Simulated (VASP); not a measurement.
A 70-atom supercell of SiC (4h) holds Si vacancy with a neighbouring C vacancy in charge state +2. It is relaxed twice, once without spin polarisation (0 μB, a closed-shell singlet) and once spin-polarised with the total moment held at 2 μB. An open-shell singlet was not tried. The numbers are results of PBE GGA, VASP's PBE PAW potentials (set 64) (plane waves; VASP), not measurements. Numerical set-up: PREC = Normal, LREAL = Auto, ISYM = 0, NELECT = 278.0, EDIFF = 1E-5, 400 eV cut-off, 1×1×1 Γ-centred mesh, Gaussian smearing of 0.050 eV, potentials Si C.

The cell is charged, with a uniform compensating background. The supercell is sampled at Γ alone, which is coarse: total energies, pressure and levels can be off, energies of defects by several tenths of an eV.

**Question.** Which spin state lies lower, and by how much?

**Answer.** The state with 0 μB lies lower, by 0.22 eV.

The cell is a supercell with a defect, built from SiC (4h).
